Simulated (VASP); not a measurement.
OSZICAR of a VASP run on Mg₂Sn (antifluorite):

OSZICAR:
```
       N       E                     dE             d eps       ncg     rms          rms(c)
DAV:   1     0.889351838107E+02    0.88935E+02   -0.84657E+03   754   0.142E+03
DAV:   2    -0.106693731070E+01   -0.90002E+02   -0.87965E+02   769   0.308E+02
DAV:   3    -0.787985962034E+01   -0.68129E+01   -0.67526E+01   929   0.835E+01
DAV:   4    -0.805961318780E+01   -0.17975E+00   -0.17971E+00   952   0.148E+01
DAV:   5    -0.806560518479E+01   -0.59920E-02   -0.59917E-02  1053   0.244E+00    0.317E+00
DAV:   6    -0.780085548489E+01    0.26475E+00   -0.27853E-01   914   0.222E+00    0.174E+00
DAV:   7    -0.772568367032E+01    0.75172E-01   -0.22743E-01   894   0.326E+00    0.445E-01
DAV:   8    -0.772656061796E+01   -0.87695E-03   -0.16204E-02   879   0.164E+00    0.163E-01
DAV:   9    -0.772685061022E+01   -0.28999E-03   -0.14974E-03   894   0.511E-01    0.377E-02
DAV:  10    -0.772687798849E+01   -0.27378E-04   -0.11372E-04   885   0.720E-02    0.205E-02
DAV:  11    -0.772692755169E+01   -0.49563E-04   -0.14484E-04   774   0.909E-02    0.134E-02
DAV:  12    -0.772692790820E+01   -0.35652E-06   -0.27843E-06   964   0.158E-02    0.118E-02
DAV:  13    -0.772692788278E+01    0.25426E-07   -0.25153E-06   814   0.166E-02    0.152E-03
DAV:  14    -0.772692792061E+01   -0.37828E-07   -0.20485E-07   847   0.456E-03
   1 F= -.77269279E+01 E0= -.77271555E+01  d E =0.682880E-03
```

**Question.** Which electronic solver shows in the log?

**Answer.** It is blocked Davidson (ALGO = Normal, or the opening steps of other solvers). The INCAR had ALGO = Normal.

**Question.** Can the final energy be trusted as converged?

**Answer.** The calculation finished and met its thresholds. It stopped with EDIFF = 1E-7, NELM = 100 (AM05 GGA, plane waves, VASP's PBE PAW potentials (set 64)).

The compound is Mg2Sn in the antifluorite structure. This cell is one point of a volume scan, at 1.03 of the reference volume.
